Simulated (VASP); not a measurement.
# LuAs (Pm-3m) in VASP: single point with HSE06

Aim: the single point of LuAs with HSE06.

Program: VASP 6.6.1. These are calculated values, not measurements. Logs are shortened: lines on timing, memory, paths and dates and some standing lists are left out, and cuts for length are marked.

## (1) The cell of the first run

It takes space group Pm-3m (No. 221, cubic). Conventional cell: a = 3.495 Å, b = 3.495 Å, c = 3.495 Å, α = 90.00°, β = 90.00°, γ = 90.00°. Lu (site symmetry m-3m) has 8 As at 3.03 Å and 6 Lu at 3.49 Å within 4.0 Å. Within 4.0 Å of As (site symmetry m-3m) lie 8 Lu at 3.03 Å and 6 As at 3.49 Å.

## (2) Single point, HSE06

Contents of POSCAR:

```
LuAs
1.0
    3.4948490998      0.0000000000      0.0000000000
    0.0000000000      3.4948490998      0.0000000000
    0.0000000000      0.0000000000      3.4948490998
Lu As
1 1
Direct
    0.0000000000      0.0000000000      0.0000000000
    0.5000000000      0.5000000000      0.5000000000
```

Contents of INCAR.step1:

```
ALGO = Normal ; EDIFF = 1E-5
ENCUT = 520 ; GGA = PE
ISIF = 2 ; ISMEAR = -1
LASPH = True ; LCHARG = False
LREAL = False ; LWAVE = True
NBANDS = 22 ; NELM = 100
PREC = Accurate ; SIGMA = 0.02
```

Contents of INCAR.step2:

```
ALGO = Normal ; EDIFF = 1E-6
ENCUT = 520 ; GGA = PE
HFSCREEN = 0.2079 ; ISIF = 2
ISMEAR = -1 ; ISTART = 1
LASPH = True ; LCHARG = False
LHFCALC = True ; LREAL = False
LWAVE = False ; NBANDS = 22
NELM = 100 ; PREC = Accurate
PRECFOCK = Normal ; SIGMA = 0.02
```

Contents of KPOINTS:

```
k-points
0
Gamma
  4 4 4
```

Potentials or basis: VASP PAW PBE potentials, release 64 (Lu, As).

Run with:

```
> cat potpaw_PBE.64/Lu/POTCAR potpaw_PBE.64/As/POTCAR > POTCAR
> cp INCAR.step1 INCAR
> mpirun -np 1 vasp_std > vasp.out
> cp INCAR.step2 INCAR
> mpirun -np 1 vasp_std > vasp.out
```

OUTCAR:

```text
EDIFF = 1E-6
   ENCUT = 520
   GGA = PE
   HFSCREEN = 0.2079
   ISIF = 2
   ISMEAR = -1
   ISTART = 1
   LASPH = True
   LHFCALC = True
   LREAL = False
   NELM = 100
   PREC = Accurate
   PRECFOCK = Normal

 ion  position               nearest neighbor table
   1  0.000  0.000  0.000-   2 3.03   2 3.03   2 3.03   2 3.03   2 3.03   2 3.03   2 3.03   2 3.03

   2  0.500  0.500  0.500-   1 3.03   1 3.03   1 3.03   1 3.03   1 3.03   1 3.03   1 3.03   1 3.03

  LATTYP: Found a simple cubic cell.
 ALAT       =     3.4948490998

  Lattice vectors:

 A1 = (   3.4948490998,   0.0000000000,   0.0000000000)
 A2 = (   0.0000000000,   3.4948490998,   0.0000000000)
 A3 = (   0.0000000000,   0.0000000000,   3.4948490998)

Analysis of symmetry for initial positions (statically):
=====================================================================
 Subroutine PRICEL returns:
 Original cell was already a primitive cell.

 Routine SETGRP: Setting up the symmetry group for a
 simple cubic supercell.

 Subroutine GETGRP returns: Found 48 space group operations
 (whereof 48 operations were pure point group operations)
 out of a pool of 48 trial point group operations.

The static configuration has the point symmetry O_h .

Analysis of symmetry for dynamics (positions and initial velocities):
=====================================================================
 Subroutine PRICEL returns:
 Original cell was already a primitive cell.

 Routine SETGRP: Setting up the symmetry group for a
 simple cubic supercell.

 Subroutine GETGRP returns: Found 48 space group operations
 (whereof 48 operations were pure point group operations)
 out of a pool of 48 trial point group operations.

The dynamic configuration has the point symmetry O_h .

 Subroutine INISYM returns: Found 48 space group operations
 (whereof 48 operations are pure point group operations),
 and found     1 'primitive' translations

----------------------------------------------------------------------------------------

                                     Primitive cell

  volume of cell :      42.6860

  direct lattice vectors                    reciprocal lattice vectors
     3.494849100  0.000000000  0.000000000     0.286135387  0.000000000  0.000000000
[... 72 lines left out ...]
   LREAL  =      F    real-space projection
   EDIFFG = 0.1E-04   stopping-criterion for IOM
   NSW    =      0    number of steps for IOM
   IBRION =     -1    ionic relax: 0-MD 1-quasi-New 2-CG
   NFREE  =      0    steps in history (QN), initial steepest desc. (CG)
   ISIF   =      2    stress and relaxation
   ISYM   =      3    0-nonsym 1-usesym 2-fastsym
   POTIM  = 0.5000    time-step for ionic-motion
   TEBEG  =    0.0;   TEEND  =   0.0 temperature during run
   PSTRESS=    0.0 pullay stress
   NELECT =      30.0000    total number of electrons
   NUPDOWN=      -1.0000    fix difference up-down
   EMIN   =  10.00;   EMAX   =-10.00  energy-range for DOS
   EFERMI =   0.00;   METHOD = LEGACY
   ISMEAR =    -1;   SIGMA  =   0.02  broadening in eV -4-tet -1-fermi 0-gaus
   EFERMI_NEDOS =   21; number of points for ismear=-14 and -15
   IALGO  =     38    algorithm
   IMIX   =      1    mixing-type and parameters
     AMIX     =   0.40;   BMIX     =  1.00
     AMIX_MAG =   1.60;   BMIX_MAG =  1.00
  volume/ion in A,a.u.               =      21.34       144.03
  Fermi-wavevector in a.u.,A,eV,Ry     =   1.455527  2.750546 28.824728  2.118558
  Thomas-Fermi vector in A             =   2.572551
   LORBIT       =      0    0 simple, 1 ext, 2 COOP (PROOUT), +10 PAW based schemes
   GGA     = PE    functional components
   LHFCALC =     T    Hartree Fock is set to
   PRECFOCK=normal    Normal, Fast or Accurate (Low or Medium for compatibility)
   ENCUT4O =  -1.0   cutoff for four orbital integrals eV
   NKREDX  =     1    reduce k-point grid by
   NKREDY  =     1    reduce k-point grid by
   NKREDZ  =     1    reduce k-point grid by
   AEXX    =    0.2500 exact exchange contribution
   HFSCREEN=    0.2079 screening length (either q_TF or 0.3 A-1)
   HFSCREENC=   0.2079 screening length for correlation (either q_TF or 0.3 A-1)
   ENCUTFOCK=  -1.0 apply spherical cutoff to Coloumb kernel
   IVDW    =     0    specifies the selected vdW correction
   LEPSILON=     F    determine dielectric tensor
   LRPA    =     F    only Hartree local field effects (RPA)
 non-spin polarized calculation
  energy-cutoff  :      520.00
  volume of cell :       42.69
 maximum number of plane-waves:      1189
 NGX is ok and might be reduce to    28
  NGX = 20; NGY = 20; NGZ = 20

 number of electron      29.9999993 magnetization

 Free energy of the ion-electron system (eV)
  ---------------------------------------------------
  ext. energy  EPLUGINS =         0.00000000
  ---------------------------------------------------
  free energy    TOTEN  =       -12.59688069 eV

  energy without entropy =      -12.59507267  energy(sigma->0) =      -12.59597668

 E-fermi :   4.7706     XC(G=0):  -9.2096

 val. band max:        4.4510106974   @ k =   0.5000   0.2500   0.0000
 cond. band min:       4.7959950021   @ k =   0.0000   0.0000   0.0000
 fundamental gap:      0.3449843047
 Fermi energy:         4.7705694771

 k-point     1 :       0.0000    0.0000    0.0000
  band No.  band energies     occupation
      1     -55.2262      2.00000
      2     -24.4559      2.00000
      3     -24.4559      2.00000
      4     -24.4559      2.00000
      5      -9.0258      2.00000
      6      -3.7793      2.00000
[... 239 lines left out ...]
     21      13.1285      0.00000
     22      13.6400      0.00000

------------------------ aborting loop because EDIFF is reached ----------------------------------------

  FORCE on cell =-STRESS in cart. coord.  units (eV):
  Direction    XX          YY          ZZ          XY          YZ          ZX
  --------------------------------------------------------------------------------------
  -------------------------------------------------------------------------------------
  Total        0.3772271      0.3772271      0.3772271     -0.0000000     -0.0000000      0.0000000
  in kB       14.1588566     14.1588566     14.1588566     -0.0000000     -0.0000000      0.0000000
  external PRESSURE =      14.1588566 kB  Pullay stress =       0.0000000 kB

 VOLUME and BASIS-vectors are now :
 -----------------------------------------------------------------------------
  energy-cutoff  :      520.00
  volume of cell :       42.69
      direct lattice vectors                 reciprocal lattice vectors
     3.494849100  0.000000000  0.000000000     0.286135387  0.000000000  0.000000000
     0.000000000  3.494849100  0.000000000     0.000000000  0.286135387  0.000000000
     0.000000000  0.000000000  3.494849100     0.000000000  0.000000000  0.286135387

 POSITION                                       TOTAL-FORCE (eV/Angst)
 -----------------------------------------------------------------------------------
      0.00000      0.00000      0.00000         0.000000      0.000000      0.000000
      1.74742      1.74742      1.74742         0.000000      0.000000      0.000000
 -----------------------------------------------------------------------------------
    total drift:                               -0.000008     -0.000017     -0.000015

  FREE ENERGIE OF THE ION-ELECTRON SYSTEM (eV)
  ---------------------------------------------------
  free  energy   TOTEN  =       -12.5968806928 eV

  energy  without entropy=      -12.5950726734  energy(sigma->0) =      -12.59597668
```

Wall time 15 min (1 thread of AMD EPYC 7R43 (Zen 3), shared host); peak memory 0.24 GiB.

What came out:

| Quantity | Value |
| --- | --- |
| Free energy | -12.5969 eV |
| Pressure | 1.4 GPa |
| Band gap on the k mesh | zero (filled and empty bands touch) |

Caveat: the k points lie up to 0.45 Å⁻¹ apart; the structure was generated, so it needn't be the stable form of LuAs; the PAW data sets were made with another functional, which shifts forces and pressure a little; spin-orbit coupling is left out, which moves the levels of the heavy elements.

The gap in the log of VASP goes by the Fermi energy; the results here count the filled bands.